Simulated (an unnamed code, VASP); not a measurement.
**Hf in two plane-wave programs**

Aim: how closely do two programs agree when they are given the same cell, functional and k mesh?

Method: plane waves, with VASP 6.6.1 beside it; relaxation of cell and atoms at PBE, in the unnamed code.

**1. Starting point**

It takes space group P6_3/mmc (No. 194, hexagonal). Conventional cell: a = 3.200 Å, b = 3.200 Å, c = 5.062 Å, α = 90.00°, β = 90.00°, γ = 120.00°. Nearest to Hf lie 12 Hf at 3.13 to 3.20 Å.

Coordinates:

```xyz
2
Lattice="3.2000 0.0000 0.0000 -1.6000 2.7713 0.0000 0.0000 0.0000 5.0624" Properties=species:S:1:pos:R:3 pbc="T T T"
Hf    0.0000    0.0000    0.0000
Hf    0.0000    1.8475    2.5312
```

**2. VASP: relaxation of cell and atoms, PBE**

The relaxed volume is the usual yardstick between codes: its relative difference is about their pressure difference at one cell divided by the bulk modulus.

Lines of VASP's logs that name or quote its potential files are left out.

The input, INCAR:

```
SYSTEM = Hf
PREC = Accurate
ENCUT = 420
EDIFF = 1E-06
NELM = 120
ISMEAR = 1
SIGMA = 0.15
LREAL = .FALSE.
ALGO = Normal
GGA = PE
NBANDS = 10
LASPH = .TRUE.
LORBIT = 11
LWAVE = .FALSE.
LCHARG = .FALSE.
KPAR = 4
IBRION = 2
NSW = 30
ISIF = 3
EDIFFG = -0.01
POTIM = 0.4
```

The input, POSCAR:

```
Hf
1.0
    3.2000000000      0.0000000000      0.0000000000
   -1.6000000000      2.7712812921      0.0000000000
    0.0000000000      0.0000000000      5.0624000000
Hf
2
Direct
    0.0000000000      0.0000000000      0.0000000000
    0.3333333333      0.6666666667      0.5000000000
```

The input, KPOINTS:

```
Automatic mesh
0
Gamma
14 14 8
0 0 0
```

The projector-augmented-wave data sets are Hf (PBE family, release 64).

The run is started by

```bash
> mpirun -np 4 vasp_std
```

Numbers of over 12 decimals in the logs are rounded to 6 here.

The log of the run:

```text
[banner, memory and clock lines left out]
running    4 mpi-ranks, on    1 nodes
 distrk:  each k-point on    1 cores,    4 groups
 distr:  one band on    1 cores,    1 groups

 POSCAR found type information on POSCAR Hf
 POSCAR found :  1 types and       2 ions
 LDA part: xc-table for (Slater+PW92), standard interpolation
 POSCAR, INCAR and KPOINTS ok, starting setup
 FFT: planning ... GRIDC
 FFT: planning ... GRID_SOFT
 FFT: planning ... GRID
 WAVECAR not read
 entering main loop
       N       E                     dE             d eps       ncg     rms          rms(c)
DAV:   1    -0.366473411433E+01   -0.36647E+01   -0.26164E+03  2400   0.524E+02
DAV:   2    -0.201855697015E+02   -0.16521E+02   -0.16107E+02  3912   0.713E+01
DAV:   3    -0.206740719659E+02   -0.48850E+00   -0.48233E+00  3320   0.110E+01
DAV:   4    -0.206781906674E+02   -0.41187E-02   -0.41153E-02  3628   0.104E+00
DAV:   5    -0.206782074090E+02   -0.16742E-04   -0.16739E-04  3236   0.541E-02    0.124E+01
DAV:   6    -0.201877618031E+02    0.49045E+00   -0.22825E-01  2874   0.254E+00    0.622E+00
DAV:   7    -0.199184129880E+02    0.26935E+00   -0.40536E-01  2778   0.322E+00    0.627E-01
DAV:   8    -0.199145029301E+02    0.39101E-02   -0.50448E-03  3444   0.320E-01    0.951E-02
DAV:   9    -0.199142556893E+02    0.24724E-03   -0.53220E-04  3106   0.114E-01    0.327E-02
DAV:  10    -0.199142594046E+02   -0.37154E-05   -0.56120E-06  3708   0.115E-02    0.952E-03
DAV:  11    -0.199142597219E+02   -0.31722E-06   -0.20897E-07  1920   0.270E-03
   1 F= -.19914260E+02 E0= -.19915486E+02  d E =-.199143E+02
[...]
2 F= -.19914725E+02 E0= -.19916051E+02  d E =-.464796E-03
[...]
3 F= -.19915439E+02 E0= -.19916729E+02  d E =-.117969E-02
[...]
4 F= -.19915439E+02 E0= -.19916728E+02  d E =-.117958E-02
 curvature:  -0.28 expect dE=-0.172E-04 dE for cont linesearch -0.626E-07
 ZBRENT: accuracy reached
 trial: gam= 0.00750 g(F)=  0.290E-52 g(S)=  0.613E-04 ort = 0.304E-04 (trialstep = 0.911E+00)
 search vector abs. value=  0.620E-04
 bond charge predicted
       N       E                     dE             d eps       ncg     rms          rms(c)
DAV:   1    -0.199154808266E+02   -0.41338E-04   -0.13351E-03  2436   0.220E-01    0.106E-02
DAV:   2    -0.199154781873E+02    0.26393E-05   -0.77641E-06  3800   0.147E-02    0.584E-03
DAV:   3    -0.199154769531E+02    0.12342E-05   -0.31269E-06  2620   0.630E-03    0.954E-04
DAV:   4    -0.199154769627E+02   -0.96064E-08   -0.84534E-08  1474   0.160E-03
   5 F= -.19915477E+02 E0= -.19916774E+02  d E =-.376618E-04
 trial-energy change:   -0.000038  1 .order   -0.000038   -0.000056   -0.000020
 step:   1.4260(harm=  1.4260)  dis= 0.00000  next Energy=   -19.915483 (dE=-0.439E-04)
 reached required accuracy - stopping structural energy minimisation
```

From OUTCAR (step 2):

```text
ion  position               nearest neighbor table
   1  0.000  0.000  0.000-   2 3.13   2 3.13   2 3.13   2 3.13   2 3.13   2 3.13
   2  0.333  0.667  0.500-   1 3.13   1 3.13   1 3.13   1 3.13   1 3.13   1 3.13

  LATTYP: Found a hexagonal cell.
 ALAT       =     3.2000000000
 C/A-ratio  =     1.5820000000

 Subroutine GETGRP returns: Found 24 space group operations
 (whereof 12 operations were pure point group operations)

The static configuration has the point symmetry D_3h.
 The point group associated with its full space group is D_6h.

 Found    120 irreducible k-points:

   k-points           NKPTS =    120   k-points in BZ     NKDIM =    120   number of bands    NBANDS=     10

   dimension x,y,z NGX =    24 NGY =   24 NGZ =   36
   dimension x,y,z NGXF=    48 NGYF=   48 NGZF=   72

   ENCUT  =  420.0 eV  30.87 Ry    5.56 a.u.   5.35  5.35  8.46*2*pi/ulx,y,z

   NELECT =       8.0000    total number of electrons

 k-points in reciprocal lattice and weights: Automatic mesh
   0.00000000  0.00000000  0.00000000       0.001
   0.07142857  0.00000000  0.00000000       0.004
   0.14285714  0.00000000  0.00000000       0.004
   0.21428571  0.00000000  0.00000000       0.004
   0.28571429  0.00000000  0.00000000       0.004
   0.35714286  0.00000000  0.00000000       0.004
   0.42857143  0.00000000  0.00000000       0.004
   0.50000000  0.00000000  0.00000000       0.002
   0.07142857  0.07142857  0.00000000       0.004
[...]
0.28571429  0.28571429  0.50000000       0.004
   0.35714286  0.28571429  0.50000000       0.004

 average (electrostatic) potential at core
       1 -35.8430       2 -35.8430

 E-fermi :   5.2887

 k-point     1 :       0.0000    0.0000    0.0000
  band No.  band energies     occupation
      1      -2.1028      2.00000
      2       1.5735      2.00000
      3       5.9511     -0.00000
      4       6.4565     -0.00000
      5       6.4565     -0.00000
      6       6.7641     -0.00000
      7       7.2883     -0.00000
    ...

 k-point     2 :       0.0714    0.0000    0.0000
  band No.  band energies     occupation
      1      -1.9507      2.00000
      2       1.7252      2.00000
      3       5.7414     -0.00017
      4       6.0535     -0.00000
      5       6.6021     -0.00000
      6       7.0539     -0.00000
      7       7.1412     -0.00000
    ...

 k-point     3 :       0.1429    0.0000    0.0000
  band No.  band energies     occupation
      1      -1.5093      2.00000
      2       2.1452      2.00000
      3       5.2091      1.77319
      4       5.4544     -0.06567
      5       6.6848     -0.00000
      6       7.0333     -0.00000
      7       7.3107     -0.00000
      8       7.3973     -0.00000
    ...

  Total        0.0086412      0.0086412     -0.0162977      0.0000000      0.0000000      0.0000000
  in kB        0.3109299      0.3109299     -0.5864270      0.0000000      0.0000000      0.0000000
  external PRESSURE =       0.0118109 kB  Pullay stress =       0.0000000 kB

  energy-cutoff  :      420.00
  volume of cell :       44.53
      direct lattice vectors                 reciprocal lattice vectors
     3.193981166 -0.000000000 -0.000000000     0.313088884  0.180761952  0.000000000
    -1.596990583  2.766068829 -0.000000000     0.000000000  0.361523903 -0.000000000
    -0.000000000  0.000000000  5.039972936     0.000000000  0.000000000  0.198413764

 POSITION                                       TOTAL-FORCE (eV/Angst)
 -----------------------------------------------------------------------------------
     -0.00000      0.00000      5.03997        -0.000000      0.000000      0.000000
     -0.00000      1.84405      2.51999         0.000000     -0.000000     -0.000000
 -----------------------------------------------------------------------------------
    total drift:                               -0.000000      0.000000     -0.000000

  FREE ENERGIE OF THE ION-ELECTRON SYSTEM (eV)
  ---------------------------------------------------
  free  energy   TOTEN  =       -19.9154769627 eV

  energy  without entropy=      -19.9193687096  energy(sigma->0) =      -19.91677421

 reached required accuracy - stopping structural energy minimisation

 total charge
# of ion       s       p       d       tot
------------------------------------------
    1        0.615   0.485   1.986   3.086
    2        0.615   0.485   1.986   3.086
--------------------------------------------------
tot          1.230   0.970   3.973   6.173

[... 3 further parts left out ...]
```

The data set Hf keeps the semicore shell frozen, which is cheaper and a little less accurate.

**3. The unnamed code: relaxation of cell and atoms, PBE**

The unnamed code runs on its default PAW (the set named soft_2) files.

The same cell, functional, mesh and smearing now go to the unnamed code, which takes its cutoff from its data sets.

The input, input.yaml:

```yaml
crystal:
  lattice:
    - [3.2, 0.0, 0.0]
    - [-1.6, 2.7712812921, 0.0]
    - [0.0, 0.0, 5.0624]
  atoms:
    - { symbol: Hf, position: [0.0, 0.0, 0.0] }
    - { symbol: Hf, position: [0.3333333333, 0.6666666667, 0.5] }
hamiltonian:
  xc: pbe
  pseudopotentials: { kind: paw }
kpoints:
  mp_grid: { grid: [14, 14, 8] }
scf:
  occupations: { method: methfessel_paxton, width: 0.15 }
relax:
  f_tol: 0.01
  max_steps: 60
  cell: { stress_tol: 0.05 }
output:
  forces: true
  stress: true
```

The run is started by

```bash
> dft run input.yaml --threads 4 --pin off --max-ram 9216MiB --backend cpu --events-out ev --progress --plain --runs-dir out
```

The log of the run:

```text
Engine: dft, aarch64-unknown-linux-gnu
Pseudopotentials: kind: paw
Pseudopotential: Hf, paw, valence charge 26, recommended cutoff 420 eV (normal), Hf.paw
Functional definition: PBE
  parameter kappa = 0.804
  parameter beta = 0.066725
  exchange = pbe_x(kappa = kappa, mu = beta*pi^2/3)
  correlation = pbe_c(beta = beta)
Crystal: 2 atoms, lattice volume = 44.894 Å³
Basis set: ecut = 420 eV, 881 PW (Γ), exchange–correlation on 48×48×72 points (8 copies of the dense FFT grid, shifted against one another)
Bands: 32, of which v1, the nominal top of the filled ones, is band 26 counted from 1 (25 counted from 0)
Symmetry: 24 space group operations
Space group: P63/mmc (ITA 194), of the structure as read, at distance tolerance 3.6e-5 Å
k-points: 120 of 1568
Non-local potential: Hf, projectors of the file, l = 0: 3, l = 1: 2, l = 2: 2, l = 3: 3
PAW form: soft (Blöchl's): semilocal exchange-correlation on the pseudo side does not see the compensation charge
PAW one-centre angular grid: Hf, 590 points (default); XC on 64 Gauss nodes
Initial density: superposition of atomic densities (neutral atoms: chi_scale 0, normalization atom), corrected by the library's trained network
Initial wavefunctions: pseudopotential atomic-orbital guess
Functional: x = pbe(κ = 0.804, μ = 0.219515), c = pbe(β = 0.066725)
SCF iter   1: F=—  HF=-31442.724898 eV  |F-HF|=—  |Δ(HF+E_count)|=         —  Δρ=3.18e-3  dr2=2.38e-3  ethr=1.77e-3  ⟨swp⟩=4.2  Hψ=12512  notcnv=0
preconditioner: auto → Kerker (q_TF=auto, 2.796 Å⁻¹)  [metal: Δε(μ)=0.026 eV  Ē_g=17.564 eV  σ=0.150 eV  W_gap=0.14  n_scr=22 (ndim 8)  ℏωp=38.4 eV  f_vac=0.000  D(μ)=1.05/eV (n_scr^D=2)]
SCF iter   2: F=—  HF=-31442.725154 eV  |F-HF|=—  |Δ(HF+E_count)|=   2.56e-4  S|Δr|=    0.00e0  Δρ=1.99e-3  dr2=1.03e-3  ethr=4.57e-6  ⟨swp⟩=2.1  Hψ=5816  notcnv=0
SCF iter   3: F=—  HF=-31442.725340 eV  |F-HF|=—  |Δ(HF+E_count)|=   1.87e-4  S|Δr|=    0.00e0  Δρ=3.33e-4  dr2=4.57e-5  ethr=1.98e-6  ⟨swp⟩=3.0  Hψ=6868  notcnv=0
SCF iter   4: F=—  HF=-31442.725339 eV  |F-HF|=—  |Δ(HF+E_count)|=   1.16e-6  S|Δr|=    0.00e0  Δρ=1.87e-4  dr2=9.68e-6  ethr=8.79e-8  ⟨swp⟩=2.0  Hψ=6858  notcnv=0
SCF iter   5: F=—  HF=-31442.725337 eV  |F-HF|=—  |Δ(HF+E_count)|=   2.65e-6  S|Δr|=    0.00e0  Δρ=5.47e-5  dr2=7.76e-7  ethr=1.86e-8  ⟨swp⟩=2.0  Hψ=5887  notcnv=0
SCF iter   6: F=-31442.725337 eV  HF=-31442.725337 eV  |F-HF|=2.39e-9  |Δ(HF+E_count)|=   3.86e-7  S|Δr|=    0.00e0  Δρ=1.36e-5  dr2=4.86e-8  ethr=1.92e-10  ⟨swp⟩=3.9  Hψ=18651  notcnv=0
SCF 1 converged in 6 iterations: F = -31442.725337 eV  dr2 = 4.86e-8
  greatest PAW one-centre occupation: 0.998 electrons in one spin orbital (limit 2), on the Hf atom at site 1 (counted from 0), in its partial waves of l = 0
relax step   1: F+E_penalty+E_count = -31442.72533701 eV  Δ(F+E_penalty+E_count) = +0.000e0 eV  max|allowed force component| = 1.850e-17 eV/Å  Δτ_max = 0.0000 Å  P = +0.350 GPa  Ω = 44.894 Å³  (6 SCF iters, dr2 threshold 1.00e-7 eV, accepted)
[...]
relax step   2: F+E_penalty+E_count = -31442.72510113 eV  Δ(F+E_penalty+E_count) = +2.359e-4 eV  max|allowed force component| = 3.701e-16 eV/Å  Δτ_max = 0.0000 Å  P = -0.494 GPa  Ω = 45.250 Å³  energy of the carried Pulay correction = -9.955e-5 eV  (5 SCF iters, dr2 threshold 2.00e-7 eV, rejected (line search))
[...]
relax step   3: F+E_penalty+E_count = -31442.72548488 eV  Δ(F+E_penalty+E_count) = -1.479e-4 eV  max|allowed force component| = 5.829e-16 eV/Å  Δτ_max = 0.0000 Å  P = -0.007 GPa  Ω = 45.044 Å³  energy of the carried Pulay correction = -4.195e-5 eV  (7 SCF iters, accepted)
[...]
relax step   4: F+E_penalty+E_count = -31442.72552794 eV  Δ(F+E_penalty+E_count) = -4.307e-5 eV  max|allowed force component| = 5.921e-16 eV/Å  Δτ_max = 0.0000 Å  P = -0.007 GPa  Ω = 45.044 Å³  stress off target by 2.20e-2 GPa  SCF on the basis re-selected at this cell (its energy is not comparable with the rows above)  (4 SCF iters)
basis re-selected at this cell: Δ(F+E_penalty+E_count) = -4.307e-5 eV, ΔP = -0.000 GPa vs the last step (what re-selecting the basis moved, of the pressure what is left beyond the Pulay correction that the steps carried, after the strain that the cell walked since its last selection, with what the two solves' SCF thresholds leave and, on support functions, any second-order correction that the steps lacked; it is no m [...]
SCF converged after 4 iterations
Stability not checked: this state was not tested for a lower state beside it, because cold or Methfessel-Paxton smearing, or corrected tetrahedra, fill the levels in a way that the test cannot read (fill_not_monotonic; see scf.lower_state_search)
Free energy (F): -31442.725528 eV
Harris-Foulkes:  -31442.725528 eV  (|F-HF|=0.00e0)
Internal energy: -31442.729212 eV  (E = F + TS)
E sigma→0 (E₀):  -31442.726449 eV
Entropy (-TS):   0.003684 eV (1.842 meV/atom)
Fermi energy:    19.770777 eV
--- Per-component energies (eV) ---
  E_band       = 64.161708
  E_kinetic    = 847.946822
  E_local      = -10178.442751  (includes V_loc(G=0)·N_el)
  E_nonlocal   = -2488.741977
  E_hartree    = 4785.841364
  E_xc         = -600.148683
  E_vxc        = -532.279939  (∫ρ·V_xc dr)
  E_paw        = -13855.532029  (= ΣΔE_a)
  E_vpaw       = 2843.997136  (= ΣTr[D̂ρ^β])
  E_aug_tail   = -0.000002  (compensation charges beyond the density's cutoff)
  E_ewald      = -9953.651956
  E_smearing   = 0.003684  (= −TS)
  E_closure    = 0.000000  (closes the sum)
  Σ components = -31442.725528   (vs F -31442.725528, Δ=0.00e0)
--- Forces (eV/Å), atoms counted from 1 ---
  atom   1  Hf    -0.00000000     0.00000000     0.00000000
  atom   2  Hf    -0.00000000    -0.00000000     0.00000000
  max |Σ_I F_I| component: 5.55e-17 eV/Å
--- Stress (GPa, compression-positive) ---
        0.000672       0.000000       0.000000
        0.000000       0.000672       0.000000
        0.000000       0.000000      -0.022009
  P = ⅓ Tr σ = -0.0069 GPa (-0.069 kbar)
--- Relaxed structure (3 steps of the walk, 2 accepted, 1 SCFs on fresh bases) ---
  F+E_penalty+E_count = -31442.72552794 eV   max|allowed force component| = 5.921e-16 eV/Å   (the final SCF, on the basis selected at the relaxed cell)
  cell:  # Å, volume = 45.0435 Å³
    - [3.205117, 0, 0.0]
    - [-1.602558, 2.775712, 0]
    - [0.0, 0, 5.063069]
  atoms:
    - { symbol: Hf, position: [9.25185853962002e-18, -5.0885221963063406e-17, 0] }
    - { symbol: Hf, position: [0.333333, 0.666667, 0.5] }
```

It took 15 s on 4 threads of Arm Neoverse N1, shared host; peak memory 0.43 GiB; 55 s of CPU time.

**4. Differences**

Known differences besides the PAW data sets themselves: both relaxations stop at a tolerance, which leaves soft axes loose, and VASP keeps its plane-wave basis; the data sets hold 52 valence electrons in the unnamed code (default PAW (the set named soft_2) files) and 8 in VASP; the unnamed code adds a Pulay correction to the stress that steers its cell, VASP none. Total energies have different zeros and are not compared.

Compared:

```csv
quantity,unnamed code,VASP,difference
volume (Å³),45.04,44.53,+1.16 %
"edge a after relaxation, in the typed setting (Å)",3.205,3.194,+0.35 %
"edge c after relaxation, in the typed setting (Å)",5.063,5.040,+0.46 %
```

The walks stopped with -0.01 GPa left in the unnamed code and 0.00 GPa in VASP; each walk ends within a tolerance, so the volume difference is uncertain by about these residues over the bulk modulus, most in soft cells.

**5. Outcome**

* difference in volume (relaxation of cell and atoms, PBE): 1.2 %

In words: The difference in volume is 1.2 % (relaxation of cell and atoms, PBE), at about the 1.2 % picked in this series as the mark of a large difference, as far as the stopping tolerances let one tell. How closely two codes agree says nothing of how well the functional describes the real material.

[Lines on the potential files, build, host, timing and source positions are cut from VASP's logs without a mark.]

[Logs are printed without paths, hosts, clocks, repeated set-up lines and the standing remarks that a program may print on its own settings, such as how far it seeks lower states.]

[Hosts, paths, dates, database ids (printed as entryN), source tags and the programs' standing remarks are cut or masked in the printed files.]
